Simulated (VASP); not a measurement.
Level of theory: LDA (Ceperley-Alder, Perdew-Zunger), VASP's LDA PAW potentials (set 64) (plane waves; VASP 6.6.1).

The input files of a VASP run:

### INCAR
```
! general
SYSTEM =TlBr
PREC   =Accurate
ENCUT  =400   ! plane-wave cut-off (eV)
LREAL  =.False.   ! projection in real space or not
LASPH  =.True.   ! aspherical one-centre terms

! electronic loop
EDIFF  =1E-6   ! SCF stop (eV)
NELM   =100
ALGO   =Normal   ! blocked Davidson
LMAXMIX=4

! smearing
ISMEAR =0   ! Gaussian
SIGMA  =0.05   ! width (eV)

! ions
IBRION =2   ! conjugate gradients
NSW    =60
ISIF   =3   ! ions, shape and volume
EDIFFG =-0.01

! output
LWAVE  =.False.
LCHARG =.False.
```

POSCAR:
```
TlBr
1
    3.8426656798     0.0000000000    -0.0000000000
    0.0000000000     3.8426656798     0.0000000000
   -0.0000000000    -0.0000000000     3.8426656798
Tl Br
1 1
Direct
  0.0000000000   0.0000000000   0.0000000000
  0.5000000000   0.5000000000   0.5000000000
```

**KPOINTS**
```
Automatic mesh
0
Gamma
6 6 6
0 0 0
```

POTCAR, in this order: Tl_d Br (LDA.64 set). Program: vasp_std.

The resulting files:

File OSZICAR:
```
       N       E                     dE             d eps       ncg     rms          rms(c)
DAV:   1     0.801885071338E+02    0.80189E+02   -0.88717E+03   600   0.102E+03
DAV:   2    -0.405057916806E+01   -0.84239E+02   -0.81954E+02   728   0.220E+02
DAV:   3    -0.673137621722E+01   -0.26808E+01   -0.26771E+01   608   0.367E+01
DAV:   4    -0.674456544612E+01   -0.13189E-01   -0.13189E-01   674   0.320E+00
DAV:   5    -0.674468870188E+01   -0.12326E-03   -0.12326E-03   620   0.294E-01    0.358E+00
DAV:   6    -0.657547000212E+01    0.16922E+00   -0.30522E-01   616   0.336E+00    0.222E+00
DAV:   7    -0.655720991060E+01    0.18260E-01   -0.85191E-02   584   0.156E+00    0.103E+00
DAV:   8    -0.655551514984E+01    0.16948E-02   -0.10901E-02   590   0.760E-01    0.131E-01
DAV:   9    -0.655533393239E+01    0.18122E-03   -0.77046E-04   644   0.192E-01    0.455E-02
DAV:  10    -0.655535354406E+01   -0.19612E-04   -0.10351E-04   596   0.638E-02    0.134E-02
DAV:  11    -0.655534923316E+01    0.43109E-05   -0.22074E-05   584   0.338E-02    0.527E-03
DAV:  12    -0.655534939694E+01   -0.16378E-06   -0.12619E-06   420   0.804E-03
   1 F= -.65553494E+01 E0= -.65553494E+01  d E =-.655535E+01
       N       E                     dE             d eps       ncg     rms          rms(c)
DAV:   1    -0.655577214491E+01   -0.42291E-03   -0.77304E-03   560   0.752E-01    0.114E-01
DAV:   2    -0.655541873623E+01    0.35341E-03   -0.71890E-04   560   0.218E-01    0.371E-02
DAV:   3    -0.655536834923E+01    0.50387E-04   -0.18896E-04   560   0.114E-01    0.279E-02
DAV:   4    -0.655536708871E+01    0.12605E-05   -0.41165E-06   560   0.155E-02    0.329E-03
DAV:   5    -0.655536694983E+01    0.13888E-06   -0.87524E-07   280   0.772E-03
   2 F= -.65553669E+01 E0= -.65553669E+01  d E =-.175529E-04
```

File OUTCAR:
```
------------------------ aborting loop because EDIFF is reached ----------------------------------------
  FORCE on cell =-STRESS in cart. coord.  units (eV):
  Direction    XX          YY          ZZ          XY          YZ          ZX
  --------------------------------------------------------------------------------------
  Total       -0.0020563     -0.0020563     -0.0020563      0.0000000     -0.0000000      0.0000000
  in kB       -0.0581496     -0.0581496     -0.0581496      0.0000000     -0.0000000      0.0000000
  external PRESSURE =      -0.0581496 kB  Pullay stress =       0.0000000 kB
  volume of cell :       56.66
      direct lattice vectors                 reciprocal lattice vectors
     3.840783653  0.000000000  0.000000000     0.260363533  0.000000000  0.000000000
    -0.000000000  3.840783653  0.000000000    -0.000000000  0.260363533 -0.000000000
    -0.000000000  0.000000000  3.840783653    -0.000000000 -0.000000000  0.260363533
  FREE ENERGIE OF THE ION-ELECTRON SYSTEM (eV)
  ---------------------------------------------------
  free  energy   TOTEN  =        -6.5553669498 eV

  energy  without entropy=       -6.5553669498  energy(sigma->0) =       -6.55536695

 reached required accuracy - stopping structural energy minimisation
```
(Selected blocks of OUTCAR.)

### CONTCAR
```
TlBr
   1.00000000000000
     3.8407836525856061    0.0000000000000000    0.0000000000000000
    -0.0000000000000000    3.8407836525856061    0.0000000000000000
    -0.0000000000000000    0.0000000000000000    3.8407836525856061
  Tl              Br
     1     1
Direct
     0.0000000000000000    0.0000000000000000    0.0000000000000000
     0.5000000000000000    0.5000000000000000    0.5000000000000000
```

The structure comes from a computed database's TlBr entry (Pm-3m); how it stands against other phases isn't given here. This run relaxes it. Symmetry was kept, so distortions that lower it aren't found. The start is the result of an earlier pass.
